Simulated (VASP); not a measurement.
# SO₂F₂, relaxation of the atoms: which settings are enough?

SO₂F₂, molecule in box, 5 atoms in the cell. PBE, relaxation of the atoms; PAW potentials O, S, F (PBE set). VASP 6.6.1.

Wanted: energy within 1 meV/atom; two shortest distances of each atom within 0.01 Å.

POSCAR:
```
SO2F2
1.0
   12.0000000000      0.0000000000      0.0000000000
    0.0000000000     12.0000000000      0.0000000000
    0.0000000000      0.0000000000     12.0000000000
O S F
2 1 2
Direct
    0.4734360000      0.4699090000      0.5974780000
    0.5904000000      0.4111340000      0.4447800000
    0.5065990000      0.4730370000      0.4871910000
    0.4104140000      0.4556210000      0.4104680000
    0.5269220000      0.5916330000      0.4525280000
```

The series start from Force threshold EDIFFG (eV/Å): -0.02; Electronic threshold EDIFF (eV): 1e-6; Relaxation method: conjugate gradient, POTIM 0.5; Mixing and least electronic steps: default. Each series keeps the choices made before it, and each single choice may use up half of a tolerance.

## Force threshold EDIFFG (eV/Å)

| Force threshold EDIFFG (eV/Å) | Energy less reference (meV/atom) | Two shortest distances of each atom, largest deviation (Å) | Time (s) |
|---|---|---|---|
| -0.1 | 0.1 | 0.002 | 52 |
| -0.05 | 0.0 | 0.001 | 61 |
| -0.02 | 0.0 | 0.000 | 80 |
| -0.01 (reference) | 0.0 | 0.000 | 68 |
| -0.003 | no result | no result | 223 |

Chosen: -0.1, the loosest value from which every tighter one stays within half of the tolerance (runs without a result left aside).

## Electronic threshold EDIFF (eV)

| Electronic threshold EDIFF (eV) | Energy less reference (meV/atom) | Two shortest distances of each atom, largest deviation (Å) | Time (s) |
|---|---|---|---|
| 0.001 | 0.0 | 0.001 | 20 |
| 0.0001 | 0.0 | 0.001 | 28 |
| 1e-5 | 0.0 | 0.000 | 41 |
| 1e-6 | 0.0 | 0.000 | 52 |
| 1e-7 (reference) | 0.0 | 0.000 | 63 |

Chosen: 0.001, the loosest value from which every tighter one stays within half of the tolerance.

## Relaxation method

| Relaxation method | Energy less reference (meV/atom) | Two shortest distances of each atom, largest deviation (Å) | Time (s) |
|---|---|---|---|
| conjugate gradient, POTIM 0.5 | 0.0 | 0.000 | 20 |
| conjugate gradient, POTIM 0.2 | 0.1 | 0.001 | 14 |
| conjugate gradient, POTIM 1.0 | 0.0 | 0.003 | 30 |
| quasi-Newton, POTIM 0.5 | 0.0 | 0.004 | 19 |
| quasi-Newton, POTIM 0.3, 10 steps kept | 0.0 | 0.003 | 12 |
| quasi-Newton, POTIM 0.5, at least 5 electronic steps | -0.1 | 0.003 | 20 |
| damped dynamics, POTIM 0.2, SMASS 0.4 | no result | no result | 1068 |
| damped dynamics, POTIM 0.4, SMASS 0.8 | no result | no result | 234 |
| velocity quench, POTIM 0.1 | 0.0 | 0.002 | 14 |

Chosen: quasi-Newton, POTIM 0.3, 10 steps kept, the fastest of those that stay within half of the tolerance.

## Mixing and least electronic steps

| Mixing and least electronic steps | Energy less reference (meV/atom) | Two shortest distances of each atom, largest deviation (Å) | SCF iterations | Time (s) |
|---|---|---|---|---|
| default | 0.0 | 0.000 | 38 | 12 |
| MAXMIX 40 | 0.1 | 0.003 | 43 | 10 |
| NELMIN 4 | 0.0 | 0.002 | 40 | 9.5 |
| NELMIN 4, MAXMIX 40 | 0.0 | 0.003 | 47 | 10 |
| ALGO Fast | 0.0 | 0.001 | 47 | 11 |

Chosen: default; no other choice that stays within half of the tolerance saves 30 % of the time.

## All choices together

| Input | Energy less reference (meV/atom) | Two shortest distances of each atom, largest deviation (Å) | Time (s) |
|---|---|---|---|
| program defaults (naive) | 0.1 | 0.002 | 36 |
| chosen settings | 0.0 | 0.002 | 12 |
| reference settings throughout | 0.0 | 0.000 | 62 |

The tolerance is met.

## The input

INCAR:
```
SYSTEM = SO2F2
PREC     = Normal         ! precision mode
ENCUT    = 400            ! plane-wave cutoff, eV
EDIFF    = 0.001          ! SCF threshold, eV
ISMEAR   = 0              ! smearing method
SIGMA    = 0.01           ! smearing width, eV
ISYM     = 0            
LREAL    = .FALSE.        ! projectors in reciprocal space
LASPH    = .TRUE.         ! aspherical terms in the spheres
NELM     = 100            ! most SCF steps
ALGO     = Normal         ! electronic algorithm
LWAVE    = .FALSE.        ! write WAVECAR
LCHARG   = .FALSE.        ! write CHGCAR
IBRION   = 1              ! ionic algorithm
NSW      = 150            ! ionic steps
ISIF     = 2              ! what is computed and relaxed
EDIFFG   = -0.1           ! ionic threshold
POTIM    = 0.3            ! step
KPAR     = 1            
NFREE    = 10            
```

KPOINTS:
```
k-points
0
Gamma
  1 1 1
```

Commands:
```
cat potpaw_PBE.64/O/POTCAR potpaw_PBE.64/S/POTCAR potpaw_PBE.64/F/POTCAR > POTCAR
mpirun -np 4 vasp_gam > vasp.out
```

The naive input happens to agree within the tolerance here, in 36 s.

The chosen input took VASP 6.6.1 12 s on 4 cores (AMD EPYC 9R45 (Zen 5)), a shared host.

## An input that fails: ionic step far too long

What the run shows: internal error in: us.F  at line: 1398 internal ERROR SETYLM_AUG: 67 -101 612373001 0 66 0 -102 If you are not a developer, you should not encounter this problem. Please submit a bug report.

Changes against the starting input:
```
- NELM = 100
- IBRION = 2
- NSW = 150
- POTIM = 0.5
+ NELM = 60
+ IBRION = 3
+ NSW = 30
+ POTIM = 5.0
+ SMASS = 0.4
```
